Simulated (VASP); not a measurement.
The input files of a VASP run:

INCAR:
```
LMIXTAU=.TRUE.
PREC=Accurate
ISMEAR=1   # Methfessel-Paxton
ENCUT=480   # plane-wave cut-off (eV)
LREAL=.FALSE.   # projection in real space or not
LWAVE=.FALSE.
LCHARG=.FALSE.
ALGO=Normal
METAGGA=R2SCAN
NELM=100   # most electronic steps
ISIF=2   # forces and stress, cell fixed
EDIFF=1E-7
SYSTEM=Sn
LASPH=.TRUE.   # aspherical one-centre terms
SIGMA=0.1
LMAXMIX=4   # l cut-off of mixed one-centre charges
```

File KPOINTS:
```
Automatic mesh
0
Gamma
10 10 10
0 0 0
```

POSCAR:
```
Sn
6.5810680
  0.0012468828   0.4987531197   0.4987531197
  0.5000000025   0.0000000000   0.5000000025
  0.4987531197   0.4987531197   0.0012468828
Sn
2
Cartesian
  0.0000000000   0.0000000000   0.0000000000
  0.2500000012   0.2493765598   0.2500000012
```

POTCAR, in this order: Sn_d (PBE.64 set). Program: vasp_std.

Task: Translate this r2SCAN calculation to the unnamed code.

Result: One equivalent input (not run):
Unnamed-code input:
```yaml
crystal:
  lattice:
    - [0.0082058, 3.2823282, 3.2823282]
    - [3.2905340, 0.0000000, 3.2905340]
    - [3.2823282, 3.2823282, 0.0082058]
  atoms:
    - { symbol: Sn, position: [0.0000000, 0.0000000, 0.0000000] }
    - { symbol: Sn, position: [0.2500000, 0.2500000, 0.2500000] }
kpoints:
  mp_grid: { grid: [10, 10, 10] }
hamiltonian:
  xc: r2scan
  pseudopotentials: { kind: paw }
scf:
  occupations: { method: methfessel_paxton, width: 0.1 }
  max_iter: 100
output: { forces: true, stress: true, eigenvalues: true }
```
What does not carry over: each code has its own PAW files, so the cut-off isn't converted (ENCUT is set for VASP's; basis.ecutwfc is left out, and the unnamed code then takes the one that its files recommend); the unnamed code stops its SCF on the density residual and VASP on the energy change (EDIFF).

The compound is Sn in the diamond structure, grey tin, stable below 13 °C. This cell was strained or had an atom moved on purpose.
